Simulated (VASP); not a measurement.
Computed with PBE GGA, VASP's PBE PAW potentials (set 64) (plane waves; VASP).

VASP ran on this input.

**POSCAR**
```
Ag, (111) planes slid
2.8920670
  1.0000000000   0.0000000000   0.0000000000
 -0.4999998271   0.8660252339   0.0000000000
 -0.4374998919  -0.2525906212   7.3484684138
Ag
9
Direct
  0.0000580000   0.0000290000   0.0001000000
  0.7315400000   0.3657700000   0.1112110000
  0.4630210000   0.7315110000   0.2223220000
  1.1945030000   0.0972510000   0.3334330000
  0.9259840000   0.4629920000   0.4445440000
  0.6574660000   0.8287330000   0.5556560000
  1.3889470000   0.1944740000   0.6667670000
  1.1204290000   0.5602140000   0.7778780000
  0.8519100000   0.9259550000   0.8889890000
```

### INCAR
```
ALGO=Normal
EDIFF=1E-5
EDIFFG=-0.03
ENCUT=400
GGA=PE
IBRION=2
ISIF=2
ISMEAR=1
LASPH=.TRUE.
LCHARG=.FALSE.
LMAXMIX=4
LREAL=Auto
LWAVE=.TRUE.
NELM=100
NELMIN=4
NSW=0
PREC=Normal
SIGMA=0.1
SYMPREC=1E-4
SYSTEM=Ag, (111) planes slid
```

File KPOINTS:
```
Automatic mesh
0
Gamma
14 14 2
0 0 0
```

POTCAR, in this order: Ag (PBE.64 set). Program: vasp_std.

What VASP printed:

File OSZICAR:
```
       N       E                     dE             d eps       ncg     rms          rms(c)
DAV:   1     0.619954576895E+03    0.61995E+03   -0.43676E+04 13644   0.135E+03
DAV:   2    -0.841154158057E+01   -0.62837E+03   -0.59878E+03 13792   0.340E+02
DAV:   3    -0.258797709685E+02   -0.17468E+02   -0.17218E+02 14622   0.614E+01
DAV:   4    -0.260114952011E+02   -0.13172E+00   -0.13153E+00 14389   0.502E+00
DAV:   5    -0.260125945645E+02   -0.10994E-02   -0.10993E-02 14466   0.493E-01    0.162E+01
DAV:   6    -0.238615813726E+02    0.21510E+01   -0.75587E+00 14127   0.160E+01    0.105E+01
DAV:   7    -0.238178968089E+02    0.43685E-01   -0.52788E-01 14280   0.792E+00    0.531E+00
DAV:   8    -0.245029790109E+02   -0.68508E+00   -0.62844E+00 15426   0.283E+01    0.341E+00
DAV:   9    -0.237530373347E+02    0.74994E+00   -0.35494E+00 16962   0.188E+01    0.333E-01
DAV:  10    -0.237574033777E+02   -0.43660E-02   -0.67178E-02 14196   0.151E+00    0.212E-01
DAV:  11    -0.237572357534E+02    0.16762E-03   -0.19087E-03 14168   0.304E-01    0.103E-01
DAV:  12    -0.237572061835E+02    0.29570E-04   -0.92102E-04 14643   0.217E-01    0.486E-02
DAV:  13    -0.237571881749E+02    0.18009E-04   -0.59227E-05 14471   0.635E-02    0.130E-02
DAV:  14    -0.237571865057E+02    0.16692E-05   -0.16337E-05  7458   0.246E-02
   1 F= -.23757187E+02 E0= -.23757355E+02  d E =0.506462E-03
```

File OUTCAR:
```
------------------------ aborting loop because EDIFF is reached ----------------------------------------
  FORCE on cell =-STRESS in cart. coord.  units (eV):
  Direction    XX          YY          ZZ          XY          YZ          ZX
  --------------------------------------------------------------------------------------
  Total        3.7053233      3.4978148     10.0162434      0.1797071      0.3630458      0.6288178
  in kB       38.5641946     36.4044911    104.2468697      1.8703519      3.7785012      6.5445984
  external PRESSURE =      59.7385185 kB  Pullay stress =       0.0000000 kB
  volume of cell :      153.94
      direct lattice vectors                 reciprocal lattice vectors
     2.892067000  0.000000000  0.000000000     0.345773455  0.199632368  0.027448048
    -1.446033000  2.504603000  0.000000000     0.000000000  0.399264874  0.013724025
    -1.265279000 -0.730509000 21.252263000     0.000000000  0.000000000  0.047053813
 POSITION                                       TOTAL-FORCE (eV/Angst)
 -----------------------------------------------------------------------------------
     -0.00000     -0.00000      0.00213         0.275122      0.158842      2.752440
      1.44603      0.83487      2.36349        -0.001895     -0.001094      0.048789
     -0.00000      1.66974      4.72485        -0.002141     -0.001236      0.014119
      0.00000     -0.00000      7.08621        -0.002226     -0.001285      0.001266
      1.44603      0.83487      9.44757        -0.000000      0.000000      0.000000
      0.00000      1.66974     11.80895         0.002226      0.001285     -0.001266
     -0.00000      0.00000     14.17031         0.002141      0.001236     -0.014119
     -1.44603      0.83487     16.53167         0.001895      0.001094     -0.048789
      0.00000      1.66974     18.89303        -0.275122     -0.158842     -2.752440
 -----------------------------------------------------------------------------------
    total drift:                               -0.001251     -0.000722      0.002625
  FREE ENERGIE OF THE ION-ELECTRON SYSTEM (eV)
  ---------------------------------------------------
  free  energy   TOTEN  =       -23.7571865057 eV

  energy  without entropy=      -23.7576929681  energy(sigma->0) =      -23.75735533
```
(Selected blocks of OUTCAR.)

OUTCAR:
```
 val. band max:        8.3900237777   @ k =   0.3571   0.1429   0.5000

 cond. band min:       8.4159425072   @ k =   0.2143   0.0714   0.5000


 Fermi energy:         8.3979569044

 k-point     1 :       0.0000    0.0000    0.0000
  band No.  band energies     occupation
      1       0.6457      2.00000
      2       1.0124      2.00000
      3       1.0444      2.00000
      4       1.7599      2.00000
      5       1.8740      2.00000
      6       1.9678      2.00000
      7       2.0514      2.00000
      8       2.0798      2.00000
      9       2.4575      2.00000
     10       2.6338      2.00000
     11       3.5329      2.00000
     12       3.5566      2.00000
     13       3.5694      2.00000
     14       3.5706      2.00000
     15       3.5926      2.00000
     16       3.5978      2.00000
     17       3.6082      2.00000
     18       3.6146      2.00000
     19       3.6157      2.00000
     20       3.6356      2.00000
     21       3.6384      2.00000
     22       3.6458      2.00000
     23       3.6612      2.00000
     24       3.7309      2.00000
     25       3.7442      2.00000
     26       3.7540      2.00000
     27       3.7574      2.00000
     28       3.7694      2.00000
     29       3.7726      2.00000
     30       3.8007      2.00000
     31       3.8767      2.00000
     32       3.9110      2.00000
     33       4.1608      2.00000
     34       4.2899      2.00000
     35       4.6008      2.00000
     36       4.6011      2.00000
     37       4.6053      2.00000
     38       4.6060      2.00000
     39       4.6199      2.00000
     40       4.6260      2.00000
     41       4.8126      2.00000
     42       4.8256      2.00000
     43       4.8849      2.00000
     44       4.9009      2.00000
     45       5.0524      2.00000
     46       5.1843      2.00000
     47       5.2235      2.00000
     48       5.2273      2.00000
     49       5.2935      2.00000
     50       5.2962      2.00000
     51       5.4760      2.00000
...
```

The cell is a supercell, built from Ag (fcc).
